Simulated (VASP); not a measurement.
Calculation: PBEsol GGA, VASP's PBE PAW potentials (set 64) (plane waves; VASP 6.6.1).

Input for VASP

**POSCAR**
```
SnS
1.0
  0.0000000000   2.7521940742   2.7521940742
  2.7521940742   0.0000000000   2.7521940742
  2.7521940742   2.7521940742   0.0000000000
Sn S
1 1
direct
  0.0000000000   0.0000000000   0.0000000000
  0.5000000000   0.5000000000   0.5000000000
```

**INCAR**
```
! general
SYSTEM =SnS
PREC   =Accurate
ENCUT  =500
LREAL  =.False.
LASPH  =.True.

! electronic loop
EDIFF  =1E-6
NELM   =100
ALGO   =Normal
LMAXMIX=4

! smearing
ISMEAR =0
SIGMA  =0.05

! functional
GGA    =PS

! ions
IBRION =2
NSW    =40
ISIF   =3
EDIFFG =-0.02
PSTRESS=200

! output
LWAVE  =.False.
LCHARG =.False.
```

### KPOINTS
```
Regular mesh
0
G
8 8 8
```

POTCAR, in this order: Sn_d S (PBE.64 set). Program: vasp_std.

Energy and stress use the plane-wave basis of the starting cell.

Q: Estimate the energy per atom (σ→0), volume per atom.

A: 
```json
{
  "energy per atom (σ→0)": "-4.525 eV/atom",
  "volume_per_atom": "19.14 Å^3/atom"
}
```

**OSZICAR**
```
...
   3 F= -.42703290E+01 E0= -.42703290E+01  d E =-.113988E+00
       N       E                     dE             d eps       ncg     rms          rms(c)
DAV:   1    -0.905071834346E+01    0.92465E-02   -0.16458E-02  1028   0.242E+00    0.185E-01
DAV:   2    -0.905011410390E+01    0.60424E-03   -0.10542E-03  1010   0.652E-01    0.696E-02
DAV:   3    -0.904997791309E+01    0.13619E-03   -0.42139E-04  1012   0.381E-01    0.147E-02
DAV:   4    -0.904997578137E+01    0.21317E-05   -0.18040E-05   836   0.465E-02    0.763E-03
DAV:   5    -0.904997528284E+01    0.49853E-06   -0.14204E-06   524   0.136E-02
   4 F= -.42704216E+01 E0= -.42704216E+01  d E =-.114081E+00
```

The structure was generated: SnS was put into the rock salt type (Fm-3m), which need not be its known phase. This run relaxes it under an external pressure of 20 GPa. Symmetry was kept, so distortions that lower it aren't found.
